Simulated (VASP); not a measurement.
VASP runs on Mo (bcc) share one base input (PBE GGA, plane waves, VASP's PBE PAW potentials (set 64)) and change the settings named in each case.

### KPOINTS
```
Automatic mesh
0
Gamma
15 15 15
0 0 0
```

**INCAR**
```
SYSTEM = Mo
PREC = Accurate
ENCUT = 400
EDIFF = 1E-6
NELM = 100
ALGO = Normal
LREAL = .FALSE.
LASPH = .TRUE.
ISMEAR = 1
SIGMA = 0.1
GGA = PE
LMAXMIX = 4
LWAVE = .FALSE.
LCHARG = .FALSE.
ISIF = 2
```

### POSCAR
```
Mo
1
   -1.5534930000     1.5895540000     1.5311130000
    1.5534930000    -1.5895540000     1.5311130000
    1.5534930000     1.5895540000    -1.5311130000
Mo
1
Direct
  0.0000000000   0.0000000000   0.0000000000
```

POTCAR, in this order: Mo_sv (PBE.64 set). Program: vasp_std.

| change | P (GPa) | electronic steps |
|---|---|---|
| base run | 12.29 | 11 |
| ALGO = Fast | 12.31 | 12 |
| ALGO = VeryFast | 12.27 | 18 |
| ALGO = All | 12.28 | 15 |
| ALGO = Damped | 12.20 | 20 |
| ALGO = Conjugate | 12.28 | 15 |

The crystal is bcc Mo with its cell compressed and strained to orthorhombic symmetry (Immm), and it was not relaxed. All six runs reach the same energy, so the small differences in pressure are what the electronic convergence leaves over, not an effect of the algorithm on the physics.
